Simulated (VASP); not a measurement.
A convergence study with VASP on Pb (fcc): one setting is varied, all else stays as given below, so the limit is that of these other settings.

```
CELL_PARAMETERS angstrom
      0.00000     2.47500     2.47500
      2.47500     0.00000     2.47500
      2.47500     2.47500     0.00000
ATOMIC_POSITIONS crystal
  Pb 0.00000 0.00000 0.00000
```

The numbers are results of PBE GGA, VASP's PBE PAW potentials (set 64) (plane waves; VASP 6.6.1), not measurements. The tightest run used: 550 eV cut-off, 18×18×18 Monkhorst-Pack mesh, first-order Methfessel-Paxton smearing of 0.10 eV, potentials Pb_d.

```
setting     E (eV/atom)  pressure (GPa)  irreducible k-points
----------  -----------  --------------  --------------------
1×1×1 mesh       7.6076           47.85                     1
2×2×2 mesh      -3.2289            5.28                     2
3×3×3 mesh      -3.2603            1.24                     4
4×4×4 mesh      -3.4837            2.46                    10
5×5×5 mesh      -3.5141            1.85                    10
```

Q: These are the cheaper rows. Estimate the results at 18×18×18 mesh, and how far the last row shown lies from them.

A: 
| quantity | tightest run | last row shown is off by |
|---|---|---|
| E (eV/atom) | -3.5522 | 0.0382 |
| pressure (GPa) | 2.41 | -0.56 |

The compound is Pb in the fcc structure. The cell was not relaxed at this level.
